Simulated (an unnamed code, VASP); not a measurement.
**AsP in two plane-wave programs**

Aim: how closely do two programs agree when they are given the same cell, functional and k mesh? The cell is taken from a series of runs on this material, whose earlier steps may have relaxed, scaled, displaced or heated it; both programs get it as it stands.

Calculated with the unnamed code; plane waves, with VASP 6.6.1 beside it; PBE.

**1. Set-up**

The cell holds 4 atoms: 2 P and 2 As. Cell: a = 3.534 Å, b = 3.534 Å, c = 32.200 Å, α = 90.0°, β = 90.0°, γ = 120.0°. Vacuum lies along c.

**2. The unnamed code: single point, PBE, pair 1**

The unnamed code runs on its PAW soft_1 files.

A single point takes one fixed geometry, so differences don't come from the geometry; what else differs is listed under the comparison.

Contents of input.yaml:

```yaml
crystal:
  lattice:
    - [3.5342041892, 0.0, 0.0]
    - [-1.7671020946, 3.06071061, 0.0]
    - [0.0, 0.0, 32.2]
  atoms:
    - { symbol: P, position: [0.3333333333, 0.6666666667, 0.4690681732] }
    - { symbol: As, position: [0.6666666667, 0.3333333333, 0.4298017735] }
    - { symbol: P, position: [0.6666666667, 0.3333333333, 0.5701982265] }
    - { symbol: As, position: [0.0, 0.0, 0.5311082879] }
  periodic: [true, true, false]
kpoints:
  mp_grid: { grid: [6, 6, 1] }
  band_path:
    path:
      - [0, 0, 0]
      - [0.5, 0, 0]
      - [0.3333333333333, 0.3333333333333, 0]
      - [0, 0, 0]
    npoints: 10
hamiltonian:
  xc: pbe
  pseudopotentials: { kind: paw, paw: { folder: soft_1 } }
scf:
  occupations: { method: fermi_dirac, width: 0.02 }
  n_extra_bands: 5
output:
  eigenvalues: true
  forces: true
  stress: true
  write_density: true
  write_potential: true
  elf: true
  volumetric_format: npy
```

Launch:

```console
> dft run input.yaml --threads 4 --pin off --max-ram 17510MiB --backend cpu --events-out ev --progress --plain --runs-dir out
```

Numbers of over 12 decimals in the logs are rounded to 6 here.

The program printed:

```text
scf.n_extra_bands = 5 over 20 filled bands (N_el = 40.0): the run solves 25 bands
Engine: dft, aarch64-unknown-linux-gnu
Pseudopotentials: kind: paw
Pseudopotential: P, paw, valence charge 5, recommended cutoff 420 eV (normal), soft_1/P.paw
Pseudopotential: As, paw, valence charge 15, recommended cutoff 420 eV (normal), soft_1/As.paw
Functional definition: PBE
  parameter kappa = 0.804
  parameter beta = 0.066725
  exchange = pbe_x(kappa = kappa, mu = beta*pi^2/3)
  correlation = pbe_c(beta = beta)
Crystal: 4 atoms, lattice volume = 348.313 Å³
Basis set: ecut = 420 eV, 6761 PW (Γ), exchange–correlation on 48×48×432 points (8 copies of the dense FFT grid, shifted against one another)
Bands: 25, of which v1, the nominal top of the filled ones, is band 20 counted from 1 (19 counted from 0)
Symmetry: 6 space group operations
Space group: P3m1 (ITA 156), of the structure as read, at distance tolerance 7.0e-5 Å
k-points: 7 of 36 (time reversal used)
Non-local potential: P, projectors of the file, l = 0: 2, l = 1: 2, l = 2: 1
Non-local potential: As, projectors of the file, l = 0: 2, l = 1: 2, l = 2: 3, l = 3: 1
PAW form: soft (Blöchl's): semilocal exchange-correlation on the pseudo side does not see the compensation charge
PAW one-centre angular grid: P, 110 points (default); XC on 64 Gauss nodes
PAW one-centre angular grid: As, 590 points (default); XC on 64 Gauss nodes
Initial density: superposition of atomic densities (neutral atoms: chi_scale 0, normalization atom)
Initial wavefunctions: pseudopotential atomic-orbital guess
Functional: x = pbe(κ = 0.804, μ = 0.219515), c = pbe(β = 0.066725)
SCF iter   1: F=—  HF=-11223.469568 eV  |F-HF|=—  |Δ(HF+E_count)|=         —  Δρ=1.56e-2  dr2=1.35e0  ethr=3.10e-3  ⟨swp⟩=15.0  Hψ=1361  notcnv=0
preconditioner: auto → Resta (q_TF=auto, 1.902 Å⁻¹)  ε∞=2.0  [insulator: Δε(μ)=0.350 eV  Ē_g=9.063 eV  σ=0.020 eV  W_gap=1.00  n_scr=18 (ndim 8)  ℏωp=8.9 eV  f_vac=0.731  D(μ)=0.00/eV (n_scr^D=0)  ε∞_Penn≈2.0  vacuum switching on, ρ_ref=6.0e-3 e/Å³]
SCF iter   2: F=—  HF=-11223.870854 eV  |F-HF|=—  |Δ(HF+E_count)|=   4.01e-1  Δρ=1.19e-2  dr2=9.69e0  ethr=3.10e-3  ⟨swp⟩=4.0  Hψ=328  notcnv=0  defer=4  recentre
SCF iter   3: F=—  HF=-11223.429402 eV  |F-HF|=—  |Δ(HF+E_count)|=   4.41e-1  Δρ=1.15e-2  dr2=1.25e0  ethr=3.10e-3  ⟨swp⟩=4.1  Hψ=469  notcnv=0  defer=5
SCF iter   4: F=—  HF=-11223.340604 eV  |F-HF|=—  |Δ(HF+E_count)|=   8.88e-2  Δρ=7.17e-3  dr2=1.35e-1  ethr=3.10e-3  ⟨swp⟩=2.4  Hψ=274  notcnv=0  defer=3
SCF iter   5: F=—  HF=-11223.320084 eV  |F-HF|=—  |Δ(HF+E_count)|=   2.05e-2  Δρ=1.52e-3  dr2=7.84e-3  ethr=3.37e-4  ⟨swp⟩=3.1  Hψ=292  notcnv=0  defer=4
SCF iter   6: F=—  HF=-11223.320598 eV  |F-HF|=—  |Δ(HF+E_count)|=   5.15e-4  Δρ=4.45e-4  dr2=5.76e-4  ethr=1.96e-5  ⟨swp⟩=3.1  Hψ=362  notcnv=0  defer=4
SCF iter   7: F=—  HF=-11223.320760 eV  |F-HF|=—  |Δ(HF+E_count)|=   1.61e-4  Δρ=1.83e-4  dr2=3.74e-4  ethr=1.44e-6  ⟨swp⟩=3.4  Hψ=368  notcnv=0  defer=4
SCF iter   8: F=—  HF=-11223.320787 eV  |F-HF|=—  |Δ(HF+E_count)|=   2.75e-5  Δρ=5.68e-5  dr2=1.71e-5  ethr=9.36e-7  ⟨swp⟩=2.0  Hψ=196  notcnv=0  defer=4
SCF iter   9: F=—  HF=-11223.320814 eV  |F-HF|=—  |Δ(HF+E_count)|=   2.67e-5  Δρ=2.27e-5  dr2=6.47e-6  ethr=4.27e-8  ⟨swp⟩=3.9  Hψ=409  notcnv=0  defer=4
SCF iter  10: F=—  HF=-11223.320815 eV  |F-HF|=—  |Δ(HF+E_count)|=   1.13e-6  Δρ=7.51e-6  dr2=5.44e-7  ethr=1.62e-8  ⟨swp⟩=2.6  Hψ=253  notcnv=0  defer=4
SCF iter  11: F=-11223.320815 eV  HF=-11223.320815 eV  |F-HF|=2.43e-9  |Δ(HF+E_count)|=   2.58e-7  Δρ=2.04e-6  dr2=2.56e-8  ethr=2.50e-10  ⟨swp⟩=19.7  Hψ=1808  notcnv=0
SCF 1 converged in 11 iterations: F = -11223.320815 eV  dr2 = 2.56e-8
  greatest PAW one-centre occupation: 0.999 electrons in one spin orbital (limit 2), on the As atom at site 3 (counted from 0), in its partial waves of l = 2
NSCF: frozen V_eff on 31 k-points
WARN: The output density's exchange-correlation potential varies sharply where the density is thin. Do not read a vacuum level from v_tot or v_xc, or from such a field of the output density. On a cell that repeats whose density bears no net charge and no dipole along the vacuum's axis use v_es (v_loc + v_h of the components); under efield.dipole_correction with no amplitude use v_es + v_field, which holds any externa [...]
SCF converged after 11 iterations
Free energy (F): -11223.320815 eV
Harris-Foulkes:  -11223.320815 eV  (|F-HF|=2.43e-9)
Internal energy: -11223.320732 eV  (E = F + TS)
E sigma→0 (E₀):  -11223.320774 eV
Entropy (-TS):   -0.000083 eV (-0.021 meV/atom)
Fermi energy:    -4.234652 eV
--- Per-component energies (eV) ---
  E_band       = -1036.515520
  E_kinetic    = 328.894089
  E_local      = -84556.727796  (includes V_loc(G=0)·N_el)
  E_nonlocal   = -719.872508
  E_hartree    = 42209.924272
  E_xc         = -285.175924
  E_vxc        = -267.629887  (∫ρ·V_xc dr)
  E_paw        = -5143.744259  (= ΣΔE_a)
  E_vpaw       = -241.044801  (= ΣTr[D̂ρ^β])
  E_aug_tail   = -0.000015  (compensation charges beyond the density's cutoff)
  E_ewald      = 36943.381409
  E_smearing   = -0.000083  (= −TS)
  E_closure    = 0.000000  (closes the sum)
  Σ components = -11223.320815   (vs F -11223.320815, Δ=0.00e0)
--- Forces (eV/Å), atoms counted from 1 ---
  atom   1  P      0.00000000    -0.00000000    -0.10709924
  atom   2  As     0.00000000     0.00000000    -0.07028748
  atom   3  P     -0.00000000     0.00000000     0.07007174
  atom   4  As    -0.00000000     0.00000000     0.10730960
  max |Σ_I F_I| component: 5.39e-6 eV/Å
--- 2D stress c σ (N/m, compression-positive) ---
        2.036226      -0.000000       0.000000
       -0.000000       2.036226       0.000000
        0.000000       0.000000       0.000000
  P = ½ c Tr σ = 2.0362 N/m
--- Band table (eV; the first three rows and the last of 7) ---
  k-point 0: bands = [... 16 lower, -6.4185, -6.1336, -6.1336, -4.3402, -3.8074, -3.1671, -3.1671, -1.8936, ... 1 higher]
  k-point 1: bands = [... 16 lower, -7.2933, -6.5418, -6.2985, -5.0297, -3.2025, -2.4949, -2.2263, -1.6053, ... 1 higher]
  k-point 2: bands = [... 16 lower, -8.2065, -7.4002, -7.3235, -5.7809, -4.0865, -2.4374, -2.1942, -2.1056, ... 1 higher]
  k-point 6: bands = [... 16 lower, -8.5191, -7.8361, -7.7547, -6.8302, -2.8725, -2.6908, -1.9590, -0.0143, ... 1 higher]
```

The job ended after 5.3 s (4 threads of Arm Neoverse V1, shared host; peak memory 0.6 GiB).

The column dr2 measures how far the density is from self-consistency, as an energy; F and HF (Harris–Foulkes) agree once it is small.

**3. VASP: single point, PBE, pair 1**

The same cell, functional, mesh and smearing now go to VASP, with its own data sets.

Lines of VASP's logs that name or quote its potential files are left out.

Contents of INCAR:

```
SYSTEM = AsP
PREC = Accurate
ENCUT = 400
EDIFF = 1E-06
NELM = 120
ISMEAR = -1
SIGMA = 0.02
LREAL = .FALSE.
ALGO = Normal
GGA = PE
NBANDS = 16
LORBIT = 11
LWAVE = .FALSE.
LCHARG = .FALSE.
ISIF = 2
LDIPOL = .TRUE.
IDIPOL = 3
DIPOL = 0.5 0.5 0.5
LVHAR = .TRUE.
LASPH = .TRUE.
GGA_COMPAT = .FALSE.
EFERMI = MIDGAP
NELMDL = -8
KPAR = 2
```

Contents of POSCAR:

```
AsP
1.0
    3.5342041892      0.0000000000      0.0000000000
   -1.7671020946      3.0607106100      0.0000000000
    0.0000000000      0.0000000000     32.2000000000
P As
2 2
Direct
    0.3333333333      0.6666666667      0.4690681732
    0.6666666666      0.3333333334      0.5701982265
    0.6666666666      0.3333333334      0.4298017735
    1.0000000000      0.0000000000      0.5311082879
```

Contents of KPOINTS:

```
Automatic mesh
0
Gamma
6 6 1
0 0 0
```

Potentials, in the order of the species: P and As (PBE family, release 64).

Launch:

```console
> mpirun -np 2 vasp_std
```

The program printed:

```text
[banner, memory and clock lines left out]
running    2 mpi-ranks, on    1 nodes
 distrk:  each k-point on    1 cores,    2 groups
 distr:  one band on    1 cores,    1 groups

 POSCAR found type information on POSCAR P As
 POSCAR found :  2 types and       4 ions
 LDA part: xc-table for (Slater+PW92), standard interpolation
 POSCAR, INCAR and KPOINTS ok, starting setup
 FFT: planning ... GRIDC
 FFT: planning ... GRID_SOFT
 FFT: planning ... GRID
 WAVECAR not read
 entering main loop
       N       E                     dE             d eps       ncg     rms          rms(c)
DAV:   1     0.127589486647E+03    0.12759E+03   -0.53931E+03   224   0.697E+02
DAV:   2    -0.515941708089E+01   -0.13275E+03   -0.12556E+03   352   0.141E+02
DAV:   3    -0.196134314948E+02   -0.14454E+02   -0.14392E+02   312   0.584E+01
DAV:   4    -0.199153537825E+02   -0.30192E+00   -0.30139E+00   352   0.105E+01
DAV:   5    -0.199212680540E+02   -0.59143E-02   -0.59121E-02   288   0.135E+00
DAV:   6    -0.199215389500E+02   -0.27090E-03   -0.27089E-03   384   0.276E-01
DAV:   7    -0.199215415303E+02   -0.25803E-05   -0.25804E-05   312   0.226E-02
DAV:   8    -0.199215416751E+02   -0.14482E-06   -0.14453E-06   328   0.469E-03    0.699E+00
DAV:   9    -0.198168629602E+02    0.10468E+00   -0.87250E-01   288   0.441E+00    0.433E+00
DAV:  10    -0.199393377070E+02   -0.12247E+00   -0.25448E+00   312   0.797E+00    0.167E+00
DAV:  11    -0.197576814682E+02    0.18166E+00   -0.12089E+00   312   0.556E+00    0.259E-01
DAV:  12    -0.197629279353E+02   -0.52465E-02   -0.64841E-02   312   0.151E+00    0.258E-01
DAV:  13    -0.197625004928E+02    0.42744E-03   -0.29582E-03   368   0.311E-01    0.211E-01
DAV:  14    -0.197623672674E+02    0.13323E-03   -0.79060E-04   280   0.148E-01    0.136E-01
[...]
DAV:  20    -0.197624706545E+02   -0.60871E-04   -0.11842E-05   272   0.135E-02    0.188E-02
DAV:  21    -0.197625025297E+02   -0.31875E-04   -0.38547E-06   288   0.793E-03    0.129E-02
DAV:  22    -0.197625240156E+02   -0.21486E-04   -0.17631E-06   256   0.509E-03    0.628E-03
DAV:  23    -0.197625321117E+02   -0.80961E-05   -0.57541E-07   264   0.349E-03    0.350E-03
DAV:  24    -0.197625389260E+02   -0.68143E-05   -0.77356E-07   248   0.405E-03    0.196E-03
DAV:  25    -0.197625411854E+02   -0.22594E-05   -0.95581E-08   240   0.180E-03    0.127E-03
DAV:  26    -0.197625432474E+02   -0.20620E-05   -0.64093E-08   240   0.104E-03    0.610E-04
DAV:  27    -0.197625440651E+02   -0.81777E-06   -0.16187E-08   224   0.458E-04
   1 F= -.19762544E+02 E0= -.19762499E+02  d E =-.904602E-04
```

From OUTCAR (step 3):

```text
ion  position               nearest neighbor table
   1  0.333  0.667  0.469-   3 2.40   3 2.40   3 2.40   4 2.86   4 2.86   4 2.86
   2  0.667  0.333  0.570-   4 2.40   4 2.40   4 2.40
   3  0.667  0.333  0.430-   1 2.40   1 2.40   1 2.40
   4  0.000  0.000  0.531-   2 2.40   2 2.40   2 2.40   1 2.86   1 2.86   1 2.86

  LATTYP: Found a hexagonal cell.
 ALAT       =     3.5342041892
 C/A-ratio  =     9.1109619807

 Subroutine GETGRP returns: Found  6 space group operations
 (whereof  6 operations were pure point group operations)

The static configuration has the point symmetry C_3v.

 Found      7 irreducible k-points:

   k-points           NKPTS =      7   k-points in BZ     NKDIM =      7   number of bands    NBANDS=     16

   dimension x,y,z NGX =    24 NGY =   24 NGZ =  210
   dimension x,y,z NGXF=    48 NGYF=   48 NGZF=  420

   ENCUT  =  400.0 eV  29.40 Ry    5.42 a.u.   5.76  5.76 52.51*2*pi/ulx,y,z

   NELECT =      20.0000    total number of electrons

 k-points in reciprocal lattice and weights: Automatic mesh
   0.00000000  0.00000000  0.00000000       0.028
   0.16666667 -0.00000000  0.00000000       0.167
   0.33333333 -0.00000000  0.00000000       0.167
   0.50000000 -0.00000000  0.00000000       0.083
   0.16666667  0.16666667  0.00000000       0.167
   0.33333333  0.16666667  0.00000000       0.333
   0.33333333  0.33333333  0.00000000       0.056

 dipolmoment           0.000000      0.000000      0.035504 electrons x Angstroem

 average (electrostatic) potential at core
       1 -91.6938       2 -91.2052       3 -57.4427       4 -57.5636

 E-fermi :  -1.7849

 k-point     1 :       0.0000    0.0000    0.0000
  band No.  band energies     occupation
    ...
      6      -3.9739      2.00000
      7      -3.9739      2.00000
      8      -3.6912      2.00000
      9      -3.6912      2.00000
     10      -1.8885      1.98882
     11      -1.3558      0.00000
     12      -0.7182      0.00000
     13      -0.7182      0.00000
     14       0.5502      0.00000
     15       0.7557      0.00000
    ...

 k-point     2 :       0.1667   -0.0000    0.0000
  band No.  band energies     occupation
    ...
      6      -5.4658      2.00000
      7      -4.8498      2.00000
      8      -4.0995      2.00000
      9      -3.8536      2.00000
     10      -2.5829      2.00000
     11      -0.7533      0.00000
     12      -0.0439      0.00000
     13       0.2221      0.00000
     14       0.8454      0.00000
     15       1.5250      0.00000
    ...

 k-point     3 :       0.3333   -0.0000    0.0000
  band No.  band energies     occupation
    ...
      6      -5.8015      2.00000
      7      -5.7631      2.00000
      8      -4.9547      2.00000
      9      -4.8819      2.00000
     10      -3.3367      2.00000
     11      -1.6384      0.00132
     12       0.0085      0.00000
     13       0.2582      0.00000
     14       0.3415      0.00000
     15       2.1528      0.00000
    ...

  Total        1.4230680      1.4230680      0.5877223      0.0000000     -0.0000000      0.0000000
  in kB        6.5458563      6.5458563      2.7034165      0.0000000     -0.0000000      0.0000000
  external PRESSURE =       5.2650430 kB  Pullay stress =       0.0000000 kB

  energy-cutoff  :      400.00
  volume of cell :      348.31
      direct lattice vectors                 reciprocal lattice vectors
     3.534204189  0.000000000  0.000000000     0.282949130  0.163360756  0.000000000
    -1.767102095  3.060710610  0.000000000     0.000000000  0.326721513  0.000000000
     0.000000000  0.000000000 32.200000000     0.000000000  0.000000000  0.031055901

 POSITION                                       TOTAL-FORCE (eV/Angst)
 -----------------------------------------------------------------------------------
     -0.00000      2.04047     15.10400        -0.000000     -0.000000     -0.081949
      1.76710      1.02024     18.36038         0.000000     -0.000000      0.087113
      1.76710      1.02024     13.83962        -0.000000      0.000000     -0.098941
      0.00000      0.00000     17.10169        -0.000000      0.000000      0.093777
 -----------------------------------------------------------------------------------
    total drift:                                0.000000     -0.000000     -0.000262

  FREE ENERGIE OF THE ION-ELECTRON SYSTEM (eV)
  ---------------------------------------------------
  free  energy   TOTEN  =       -19.7625440651 eV

  energy  without entropy=      -19.7624536049  energy(sigma->0) =      -19.76249884

 vacuum level on the upper side and lower side of the slab         2.741         2.147

 total charge
# of ion       s       p       d       tot
------------------------------------------
    1        1.099   1.322   0.000   2.421
    2        1.109   1.335   0.000   2.445
    3        1.290   1.395   0.050   2.734
    4        1.279   1.371   0.079   2.729
--------------------------------------------------
tot          4.777   5.423   0.129  10.329

[... 3 further parts left out ...]
```

The gap is read on the k-mesh alone, so it is an upper bound where the band edges lie off the mesh.

**4. Side by side**

Known differences besides the potentials themselves: the unnamed code cuts the interaction across the vacuum, VASP repeats the sheet with a dipole correction (LDIPOL); the data sets hold 40 valence electrons in the unnamed code (on its PAW soft_1 files) and 20 in VASP; the cutoff is 420 eV in the unnamed code and 400 eV in VASP. Total energies have different zeros and are not compared.

The two programs side by side:

```
              quantity  unnamed  VASP  difference
gap on the k mesh (eV)   0.254  0.250      +0.004
```

Forces (eV/Å; atoms numbered as in POSCAR):

```
atom       unnamed x, y, z          VASP x, y, z
  P1  0.000, 0.000, -0.107  0.000, 0.000, -0.082
  P2   0.000, 0.000, 0.070   0.000, 0.000, 0.087
 As3  0.000, 0.000, -0.070  0.000, 0.000, -0.099
 As4   0.000, 0.000, 0.107   0.000, 0.000, 0.094
```

The forces differ by 13 meV/Å r.m.s., which is 24.2 % of the r.m.s. force of 0.052 eV/Å (both taken over all components). A gap on the mesh is an upper bound, since the band edges may lie between its points. Where the cell holds vacuum, a pressure given here is an average over it and none of the material.

**5. What the set-up changes**

Further runs change the set-up of one program: the unnamed code's method, potentials or start, or VASP's data sets, cutoff or form of LDA. The table gives the unnamed code less VASP for each quantity, since a change that brings one quantity closer may part another.

```
                                                      run  r.m.s. force difference (meV/Å)  gap on the k mesh (eV)
                                                 as above                               13                  0.0036
VASP with the data sets P and As_d and a cutoff of 520 eV                               14                  3.6e-4
```

**6. The unnamed code: single point, PBE, pair 2**

With cell and atoms fixed, the geometry can't cause a difference; cores, projectors, grids and the points listed under the comparison can.

The cell is taken from a series of runs on this material, whose earlier steps may have relaxed, scaled, displaced or heated it; both programs get it as it stands.

Contents of input.yaml:

```yaml
crystal:
  lattice:
    - [3.4291732804, 0.0, 0.0]
    - [-1.7145866402, 2.9697511748, 0.0]
    - [0.0, 0.0, 34.6]
  atoms:
    - { symbol: P, position: [0.3333333333, 0.6666666667, 0.4559943005] }
    - { symbol: As, position: [0.6666666667, 0.3333333333, 0.4177698964] }
    - { symbol: P, position: [0.3333333333, 0.6666666667, 0.5822301036] }
    - { symbol: As, position: [0.6666666667, 0.3333333333, 0.5440144437] }
  periodic: [true, true, false]
kpoints:
  mp_grid: { grid: [12, 12, 1] }
hamiltonian:
  xc: pbe
  pseudopotentials: { kind: paw, paw: { folder: soft_1 } }
scf:
  occupations: { method: fixed }
  n_extra_bands: 5
output:
  eigenvalues: true
  forces: true
  stress: true
  band_densities: [{ e_range: [-0.08, 0] }, { e_range: [0.72, 0.85] }]
  volumetric_format: npy
```

Launch:

```console
> dft run input.yaml --threads 4 --pin off --max-ram 17510MiB --backend cpu --events-out ev --progress --plain --runs-dir out
```

The program printed:

```text
[...]
Crystal: 4 atoms, lattice volume = 352.359 Å³
Basis set: ecut = 420 eV, 6859 PW (Γ), exchange–correlation on 48×48×480 points (8 copies of the dense FFT grid, shifted against one another)
Bands: 25, of which v1, the nominal top of the filled ones, is band 20 counted from 1 (19 counted from 0)
Symmetry: 6 space group operations
[...]
k-point 18: bands = [... 16 lower, -8.1775, -8.1553, -7.3191, -7.2249, -4.2976, -3.1805, -1.4795, -1.3204, ... 1 higher]
  ° read free of the cell's end (the report's vacuum.weakly_bound_levels)
--- Band densities, each state counted as filled ---
  window                                       electrons  max residual (eV)  cut levels
  e_range: [-0.08, 0]                           0.250000             2.3e-6           0
  e_range: [0.72, 0.85]                         0.111111             4.3e-4           0
[key lines of the parts left out:]
SCF converged after 10 iterations
Free energy (F): -11223.378626 eV
Fermi energy:    -5.112620 eV
P = ½ c Tr σ = 1.7305 N/m
```

Elapsed: 5.8 s, on 4 threads of Arm Neoverse V1, shared host; peak memory 0.63 GiB.

(Continued in part 2 of 2.)

[Lines on the potential files, build, host, timing and source positions are cut from VASP's logs without a mark.]

[Logs are printed without paths, hosts, clocks, repeated set-up lines and the standing remarks that a program may print on its own settings, such as how far it seeks lower states.]

[Hosts, paths, dates, database ids (printed as entryN), source tags and the programs' standing remarks are cut or masked in the printed files.]

[VASP runs that did not converge can be left out without a line of their own.]
